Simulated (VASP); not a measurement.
# Settings for MgO: relaxation of the atoms

MgO, P1 (no. 1), 4 atoms in the cell. SCAN; PAW potentials Mg, O (PBE set). VASP 6.6.1.

Wanted: energy within 2 meV/atom; shortest distances from each atom, periodic images included within 0.005 Å.

Caution: a tighter EDIFF was faster here than the one chosen; What the run is for: geometry; Accuracy asked: standard.

POSCAR:
```
MgO
1.0
    3.3077869865      0.0000000000      0.0000000000
   -1.6538934933      2.8646275606      0.0000000000
    0.0000000000      0.0000000000      4.9828816700
Mg O
2 2
Direct
    0.7001850000      0.3096550000      0.4945260000
    0.3147170000      0.6252300000      0.0282110000
    0.6437060000      0.2843570000      0.9309350000
    0.3399860000      0.6354110000      0.3980380000
```

The series start from Plane-wave cutoff (eV): 520; k-point mesh: 5 × 5 × 3; Ionic threshold (EDIFFG): -0.01; Electronic threshold (eV): 1e-6; Relaxation algorithm: IBRION=2; Electronic steps between moves: NELMIN=4 ALGO=Normal. Each series keeps the choices made before it, and each single choice may use up half of a tolerance.

## Plane-wave cutoff (eV)

| Plane-wave cutoff (eV) | Energy less reference (meV/atom) | Shortest distances from each atom, periodic images included, largest deviation (Å) | Time (s) |
|---|---|---|---|
| 360 | -25.8 | 0.0009 | 139 |
| 400 | -10.4 | 0.0006 | 169 |
| 460 | 1.6 | 0.0009 | 174 |
| 520 | 4.3 | 0.0005 | 283 |
| 640 | 1.8 | 0.0004 | 293 |
| 800 (reference) | 0.0 | 0.0000 | 327 |

Chosen: 800; the next looser run is off by more than half of the tolerance, so convergence isn't shown beyond this value.

## k-point mesh

| k-point mesh | Energy less reference (meV/atom) | Shortest distances from each atom, periodic images included, largest deviation (Å) | Time (s) |
|---|---|---|---|
| 3 × 3 × 2 | 7.5 | 0.0014 | 169 |
| 4 × 4 × 2 | 1.2 | 0.0001 | 214 |
| 5 × 5 × 3 | 0.2 | 0.0000 | 327 |
| 6 × 6 × 4 | 0.0 | 0.0000 | 482 |
| 8 × 8 × 5 (reference) | 0.0 | 0.0000 | 1035 |

Chosen: 5 × 5 × 3, the loosest value from which every tighter one stays within half of the tolerance.

## Ionic threshold (EDIFFG)

| Ionic threshold (EDIFFG) | Energy less reference (meV/atom) | Shortest distances from each atom, periodic images included, largest deviation (Å) | Time (s) |
|---|---|---|---|
| -0.1 | 0.4 | 0.0060 | 213 |
| -0.05 | 0.0 | 0.0042 | 253 |
| -0.02 | 0.0 | 0.0005 | 288 |
| -0.01 | 0.0 | 0.0005 | 327 |
| -0.005 | 0.0 | 0.0003 | 279 |
| -0.002 (reference) | 0.0 | 0.0000 | 335 |

Chosen: -0.02.

## Electronic threshold (eV)

| Electronic threshold (eV) | Energy less reference (meV/atom) | Shortest distances from each atom, periodic images included, largest deviation (Å) | Time (s) |
|---|---|---|---|
| 0.0001 | 0.0 | 0.0016 | 414 |
| 1e-5 | 0.0 | 0.0005 | 242 |
| 1e-6 | 0.0 | 0.0002 | 288 |
| 1e-7 (reference) | 0.0 | 0.0000 | 365 |

Chosen: 0.0001.

## Relaxation algorithm

| Relaxation algorithm | Energy less reference (meV/atom) | Shortest distances from each atom, periodic images included, largest deviation (Å) | Time (s) |
|---|---|---|---|
| IBRION=2 | 0.0 | 0.0000 | 414 |
| IBRION=2 POTIM=0.2 | 0.0 | 0.0014 | 442 |
| IBRION=2 POTIM=0.8 | 0.0 | 0.0014 | 262 |
| IBRION=1 | 0.0 | 0.0016 | 310 |
| IBRION=1 POTIM=0.2 | 0.2 | 0.0015 | 347 |
| IBRION=1 POTIM=0.3 NFREE=9 | 0.0 | 0.0021 | 241 |
| IBRION=3 POTIM=0.2 SMASS=0.4 | 0.0 | 0.0017 | 508 |
| IBRION=3 POTIM=0.3 | 0.0 | 0.0028 | 185 |

Chosen: IBRION=1 POTIM=0.3 NFREE=9, the fastest of those that stay within half of the tolerance.

## Electronic steps between moves

| Electronic steps between moves | Energy less reference (meV/atom) | Shortest distances from each atom, periodic images included, largest deviation (Å) | SCF iterations | Time (s) |
|---|---|---|---|---|
| NELMIN=4 ALGO=Normal | 0.0 | 0.0000 | 88 | 241 |
| ALGO=Normal | 0.0 | 0.0023 | 90 | 241 |
| NELMIN=4 MAXMIX=40 ALGO=Normal | 0.0 | 0.0010 | 73 | 184 |
| NELMIN=4 ALGO=Fast | 0.0 | 0.0017 | 74 | 213 |
| NELMIN=4 MAXMIX=40 ALGO=Fast | 0.0 | 0.0016 | 92 | 263 |

Chosen: NELMIN=4 ALGO=Normal; no other choice that stays within half of the tolerance saves 30 % of the time.

## All choices together

| Input | Energy less reference (meV/atom) | Shortest distances from each atom, periodic images included, largest deviation (Å) | Time (s) |
|---|---|---|---|
| the program's defaults (naive) | -12.8 | 0.0019 | 28 |
| chosen settings | 0.2 | 0.0022 | 241 |
| reference settings throughout | 0.0 | 0.0000 | 1161 |

The chosen settings stay within the tolerance of the reference run, but the reference itself isn't shown to be converged in: Plane-wave cutoff (eV).

## The input

INCAR:
```
SYSTEM = MgO
ALGO = Normal ; EDIFF = 1E-4
EDIFFG = -0.02 ; EFERMI = MIDGAP
ENCUT = 800 ; GGA_COMPAT = .False.
IBRION = 1 ; ISIF = 2
ISMEAR = 0 ; KPAR = 2
LASPH = .True. ; LCHARG = .False.
LMIXTAU = .True. ; LREAL = .False.
LWAVE = .False. ; METAGGA = SCAN
NELM = 120 ; NELMIN = 4
NFREE = 9 ; NSW = 120
POTIM = 0.3 ; PREC = Accurate
SIGMA = 0.03
```

KPOINTS:
```
Automatic mesh
0
Gamma
  5 5 3
  0 0 0
```

Commands:
```
cat potpaw_PBE.64/Mg/POTCAR potpaw_PBE.64/O/POTCAR > POTCAR
mpirun -np 2 vasp_std > vasp.out
```

The chosen input took VASP 6.6.1 241 s on 2 cores (Intel Xeon 6975P-C (Granite Rapids)), a shared host.

## An input that fails: force threshold below the noise of the forces

It ends without the result that was asked for.

Changes against the starting input:
```
- NSW = 120
- PREC = Accurate
- EDIFF = 1e-06
- NELM = 120
- EDIFFG = -0.01
- NELMIN = 4
+ NSW = 30
+ PREC = Low
+ EDIFF = 0.001
+ NELM = 82
+ EDIFFG = -0.0001
```
